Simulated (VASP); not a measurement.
# BaReO3 (Pm-3m) in VASP: single point with PBEsol

Aim: the single point of BaReO3 with PBEsol.

All numbers are computed with VASP 6.6.1; they aren't measurements. Logs are shortened: lines on timing, memory, paths and dates and some standing lists are left out, and cuts for length are marked.

## 1. The cell of the first run

The structure is cubic, space group Pm-3m (No. 221). The conventional cell has a = 3.968 Å, b = 3.968 Å, c = 3.968 Å, α = 90.00°, β = 90.00°, γ = 90.00°. Ba (site symmetry m-3m) has 12 O at 2.81 Å and 8 Re at 3.44 Å within 3.7 Å. Within 2.6 Å of Re (site symmetry m-3m) lie 6 O at 1.98 Å. O (site symmetry 4/mmm) has 2 Re at 1.98 Å within 2.6 Å.

## 2. Single point, PBEsol

Input file INCAR:

```
SYSTEM = BaReO3
  PREC = Accurate
  ENCUT = 700
  EDIFF = 1E-6
  ISMEAR = -1
  SIGMA = 0.1
  LREAL = .False.
  LASPH = .True.
  NELM = 120
  ALGO = Normal
  ISIF = 2
  LWAVE = .False.
  LCHARG = .False.
  GGA = PS
  NBANDS = 30
  GGA_COMPAT = .False.
```

Input file KPOINTS:

```
Automatic mesh
0
Gamma
  5 5 5
  0 0 0
```

Input file POSCAR:

```
BaReO3
1.0
    3.9676435019      0.0000000000      0.0000000000
    0.0000000000      3.9676435019      0.0000000000
    0.0000000000      0.0000000000      3.9676435019
Ba Re O
1 1 3
Direct
    0.0000000000      0.0000000000      0.0000000000
    0.5000000000      0.5000000000      0.5000000000
    0.5000000000      0.5000000000      0.0000000000
    0.0000000000      0.5000000000      0.5000000000
    0.5000000000      0.0000000000      0.5000000000
```

Potentials or basis: VASP PAW PBE potentials, release 64 (Ba_sv, Re_sv_GW, O).

Launch:

```bash
$ cat potpaw_PBE.64/Ba_sv/POTCAR potpaw_PBE.64/Re_sv_GW/POTCAR potpaw_PBE.64/O/POTCAR > POTCAR
$ mpirun -np 1 vasp_std > vasp.out
```

OUTCAR:

```text
SYSTEM = BaReO3
   PREC = Accurate
   ENCUT = 700
   EDIFF = 1E-6
   ISMEAR = -1
   LREAL = .False.
   LASPH = .True.
   NELM = 120
   ISIF = 2
   GGA = PS

 ion  position               nearest neighbor table
   1  0.000  0.000  0.000-   3 2.81   4 2.81   5 2.81   4 2.81   5 2.81   3 2.81   4 2.81   4 2.81
                             3 2.81   5 2.81   5 2.81   3 2.81   2 3.44   2 3.44   2 3.44   2 3.44
   2  0.500  0.500  0.500-   3 1.98   4 1.98   5 1.98   3 1.98   5 1.98   4 1.98   1 3.44   1 3.44
                             1 3.44   1 3.44   1 3.44   1 3.44   1 3.44   1 3.44
   3  0.500  0.500  0.000-   2 1.98   2 1.98   1 2.81   1 2.81   1 2.81   1 2.81
   4  0.000  0.500  0.500-   2 1.98   2 1.98   1 2.81   1 2.81   1 2.81   1 2.81
   5  0.500  0.000  0.500-   2 1.98   2 1.98   1 2.81   1 2.81   1 2.81   1 2.81

  LATTYP: Found a simple cubic cell.
 ALAT       =     3.9676435019

  Lattice vectors:

 A1 = (   3.9676435019,   0.0000000000,   0.0000000000)
 A2 = (   0.0000000000,   3.9676435019,   0.0000000000)
 A3 = (   0.0000000000,   0.0000000000,   3.9676435019)

Analysis of symmetry for initial positions (statically):
=====================================================================
 Subroutine PRICEL returns:
 Original cell was already a primitive cell.

 Routine SETGRP: Setting up the symmetry group for a
 simple cubic supercell.

 Subroutine GETGRP returns: Found 48 space group operations
 (whereof 48 operations were pure point group operations)
 out of a pool of 48 trial point group operations.

The static configuration has the point symmetry O_h .

Analysis of symmetry for dynamics (positions and initial velocities):
=====================================================================
 Subroutine PRICEL returns:
 Original cell was already a primitive cell.

 Routine SETGRP: Setting up the symmetry group for a
 simple cubic supercell.

 Subroutine GETGRP returns: Found 48 space group operations
 (whereof 48 operations were pure point group operations)
 out of a pool of 48 trial point group operations.

The dynamic configuration has the point symmetry O_h .

 Subroutine INISYM returns: Found 48 space group operations
 (whereof 48 operations are pure point group operations),
 and found     1 'primitive' translations

----------------------------------------------------------------------------------------

                                     Primitive cell

  volume of cell :      62.4594

  direct lattice vectors                    reciprocal lattice vectors
     3.967643502  0.000000000  0.000000000     0.252038773  0.000000000  0.000000000
     0.000000000  3.967643502  0.000000000     0.000000000  0.252038773  0.000000000
     0.000000000  0.000000000  3.967643502     0.000000000  0.000000000  0.252038773

  length of vectors
     3.967643502  3.967643502  3.967643502     0.252038773  0.252038773  0.252038773

  position of ions in fractional coordinates (direct lattice)
     0.000000000  0.000000000  0.000000000
     0.500000000  0.500000000  0.500000000
     0.500000000  0.500000000  0.000000000
     0.000000000  0.500000000  0.500000000
     0.500000000  0.000000000  0.500000000

  ion indices of the primitive-cell ions
   primitive index   ion index
                 1           1
                 2           2
                 3           3
                 4           4
                 5           5

----------------------------------------------------------------------------------------

 KPOINTS: Automatic mesh

Automatic generation of k-mesh.
 Grid dimensions read from file:
 generate k-points for:    5    5    5

 Generating k-lattice:

  Cartesian coordinates                     Fractional coordinates (reciprocal lattice)
     0.050407755  0.000000000  0.000000000     0.200000000  0.000000000  0.000000000
     0.000000000  0.050407755  0.000000000     0.000000000  0.200000000  0.000000000
     0.000000000  0.000000000  0.050407755     0.000000000  0.000000000  0.200000000

  Length of vectors
     0.050407755  0.050407755  0.050407755

  Shift w.r.t. Gamma in fractional coordinates (k-lattice)
     0.000000000  0.000000000  0.000000000

 Subroutine IBZKPT returns following result:
 ===========================================

 Found     10 irreducible k-points:

 Following reciprocal coordinates:
            Coordinates               Weight
  0.000000  0.000000  0.000000      1.000000
  0.200000  0.000000  0.000000      6.000000
  0.400000  0.000000  0.000000      6.000000
  0.200000  0.200000  0.000000     12.000000
  0.400000  0.200000  0.000000     24.000000
  0.400000  0.400000  0.000000     12.000000
  0.200000  0.200000  0.200000      8.000000
  0.400000  0.200000  0.200000     24.000000
  0.400000  0.400000  0.200000     24.000000
  0.400000  0.400000  0.400000      8.000000
   k-points           NKPTS =     10   k-points in BZ     NKDIM =     10   number of bands    NBANDS=     30
   number of dos      NEDOS =    301   number of ions     NIONS =      5
   total plane-waves  NPLWV =  46656
   dimension x,y,z NGX =    36 NGY =   36 NGZ =   36
   dimension x,y,z NGXF=    72 NGYF=   72 NGZF=   72
   ions per type =               1   1   3
   NGX,Y,Z   is equivalent  to a cutoff of  15.08, 15.08, 15.08 a.u.
   NGXF,Y,Z  is equivalent  to a cutoff of  30.17, 30.17, 30.17 a.u.
 SYSTEM =  BaReO3
   PREC   = accura    normal or accurate (medium, high low for compatibility)
   ISTART =      0    job   : 0-new  1-cont  2-samecut
   ICHARG =      2    charge: 1-file 2-atom 10-const
   ISPIN  =      1    spin polarized calculation?
   LNONCOLLINEAR =      F non collinear calculations
   LSORBIT =      F    spin-orbit coupling
   LASPH  =      T    aspherical Exc in radial PAW
   ENCUT  =  700.0 eV  51.45 Ry    7.17 a.u.   8.56  8.56  8.56*2*pi/ulx,y,z
   NELM   =    120;   NELMIN=  2; NELMDL= -5     # of ELM steps
   EDIFF  = 0.1E-05   stopping-criterion for ELM
   LREAL  =      F    real-space projection
[... 7 lines left out ...]
   TEBEG  =    0.0;   TEEND  =   0.0 temperature during run
   PSTRESS=    0.0 pullay stress
   NELECT =      43.0000    total number of electrons
   NUPDOWN=      -1.0000    fix difference up-down
   EMIN   =  10.00;   EMAX   =-10.00  energy-range for DOS
   EFERMI =   0.00;   METHOD = LEGACY
   ISMEAR =    -1;   SIGMA  =   0.10  broadening in eV -4-tet -1-fermi 0-gaus
   EFERMI_NEDOS =   21; number of points for ismear=-14 and -15
   IALGO  =     38    algorithm
   IMIX   =      4    mixing-type and parameters
     AMIX     =   0.40;   BMIX     =  1.00
     AMIX_MAG =   1.60;   BMIX_MAG =  1.00
  volume/ion in A,a.u.               =      12.49        84.30
  Fermi-wavevector in a.u.,A,eV,Ry     =   1.445545  2.731684 28.430746  2.089601
  Thomas-Fermi vector in A             =   2.563715
   LORBIT       =      0    0 simple, 1 ext, 2 COOP (PROOUT), +10 PAW based schemes
   GGA     = PS    functional components
   LHFCALC =     F    Hartree Fock is set to
   AEXX    =    0.0000 exact exchange contribution
   IVDW    =     0    specifies the selected vdW correction
   LEPSILON=     F    determine dielectric tensor
   LRPA    =     F    only Hartree local field effects (RPA)
 non-spin polarized calculation
  energy-cutoff  :      700.00
  volume of cell :       62.46
 maximum number of plane-waves:      2641
 NGX is ok and might be reduce to    36
   NGX = 17   NGY = 17   NGZ = 17

 number of electron      43.0000009 magnetization

 Free energy of the ion-electron system (eV)
  ---------------------------------------------------
  ext. energy  EPLUGINS =         0.00000000
  ---------------------------------------------------
  free energy    TOTEN  =       -43.22939806 eV

  energy without entropy =      -43.09886547  energy(sigma->0) =      -43.16413177

 E-fermi :   8.0107     XC(G=0): -12.1084

 val. band max:        7.9617410711   @ k =   0.4000   0.2000   0.0000
 cond. band min:       8.0189917360   @ k =   0.4000   0.4000   0.0000
 fundamental gap:      0.0572506649
 Fermi energy:         8.0107273017

 k-point     1 :       0.0000    0.0000    0.0000
  band No.  band energies     occupation
      1     -74.0371      2.00000
      2     -35.7911      2.00000
      3     -35.7911      2.00000
      4     -35.7911      2.00000
      5     -20.0877      2.00000
      6     -13.0422      2.00000
[... 22 lines left out ...]
     29      13.6406      0.00000
     30      13.6406      0.00000

 k-point     2 :       0.2000    0.0000    0.0000
  band No.  band energies     occupation
      1     -74.0379      2.00000
      2     -35.8027      2.00000
      3     -35.7905      2.00000
      4     -35.7905      2.00000
      5     -20.0338      2.00000
      6     -13.0835      2.00000
[... 22 lines left out ...]
     29      13.3008      0.00000
     30      13.9427      0.00000

 k-point     3 :       0.4000    0.0000    0.0000
  band No.  band energies     occupation
      1     -74.0377      2.00000
      2     -35.8215      2.00000
      3     -35.7896      2.00000
      4     -35.7896      2.00000
      5     -19.9433      2.00000
      6     -13.2744      2.00000
[... 22 lines left out ...]
     29      14.2191      0.00000
     30      14.2191      0.00000

 k-point     4 :       0.2000    0.2000    0.0000
  band No.  band energies     occupation
      1     -74.0378      2.00000
      2     -35.8022      2.00000
      3     -35.8020      2.00000
      4     -35.7899      2.00000
      5     -19.9871      2.00000
      6     -13.0145      2.00000
[... 154 lines left out ...]
     29      13.6226      0.00000
     30      14.1085      0.00000

 k-point     9 :       0.4000    0.4000    0.2000
  band No.  band energies     occupation
      1     -74.0371      2.00000
      2     -35.8191      2.00000
      3     -35.8190      2.00000
      4     -35.7996      2.00000
      5     -19.8247      2.00000
      6     -12.5105      2.00000
[... 22 lines left out ...]
     29      14.6968      0.00000
     30      14.7770      0.00000

 k-point    10 :       0.4000    0.4000    0.4000
  band No.  band energies     occupation
      1     -74.0366      2.00000
      2     -35.8181      2.00000
      3     -35.8180      2.00000
      4     -35.8180      2.00000
      5     -19.7781      2.00000
      6     -11.9993      2.00000
[... 22 lines left out ...]
     29      14.7547      0.00000
     30      14.7547      0.00000

------------------------ aborting loop because EDIFF is reached ----------------------------------------

  FORCE on cell =-STRESS in cart. coord.  units (eV):
  Direction    XX          YY          ZZ          XY          YZ          ZX
  --------------------------------------------------------------------------------------
  -------------------------------------------------------------------------------------
  Total        2.2497483      2.2497483      2.2497483      0.0000000      0.0000000      0.0000000
  in kB       57.7094037     57.7094037     57.7094037      0.0000000      0.0000000      0.0000000
  external PRESSURE =      57.7094037 kB  Pullay stress =       0.0000000 kB

 VOLUME and BASIS-vectors are now :
 -----------------------------------------------------------------------------
  energy-cutoff  :      700.00
  volume of cell :       62.46
      direct lattice vectors                 reciprocal lattice vectors
     3.967643502  0.000000000  0.000000000     0.252038773  0.000000000  0.000000000
     0.000000000  3.967643502  0.000000000     0.000000000  0.252038773  0.000000000
     0.000000000  0.000000000  3.967643502     0.000000000  0.000000000  0.252038773

 POSITION                                       TOTAL-FORCE (eV/Angst)
 -----------------------------------------------------------------------------------
      0.00000      0.00000      0.00000         0.000000      0.000000      0.000000
      1.98382      1.98382      1.98382         0.000000      0.000000      0.000000
      1.98382      1.98382      0.00000         0.000000      0.000000      0.000000
      0.00000      1.98382      1.98382         0.000000      0.000000      0.000000
      1.98382      0.00000      1.98382         0.000000      0.000000      0.000000
 -----------------------------------------------------------------------------------
    total drift:                                0.000000      0.000000      0.000000

  FREE ENERGIE OF THE ION-ELECTRON SYSTEM (eV)
  ---------------------------------------------------
  free  energy   TOTEN  =       -43.2293980648 eV

  energy  without entropy=      -43.0988654743  energy(sigma->0) =      -43.16413177
```

Run time: 62 s. Hardware: 1 thread of Intel Xeon Platinum 8488C (Sapphire Rapids), shared host; peak memory 0.22 GiB.

What came out:

```
Free energy            : -43.2294 eV
Pressure               : 5.8 GPa
Band gap on the k mesh : zero (an odd number of electrons rules out a gap without spin polarisation)
```

Caveat: the cell stands under pressure; the PAW data sets were made with another functional, which shifts forces and pressure a little; spin-orbit coupling is left out, which moves the levels of the heavy elements; an odd number of electrons without spin polarisation forces a metal; a magnetic or distorted state may lie lower.

The gap in the log of VASP goes by the Fermi energy; the results here count the filled bands.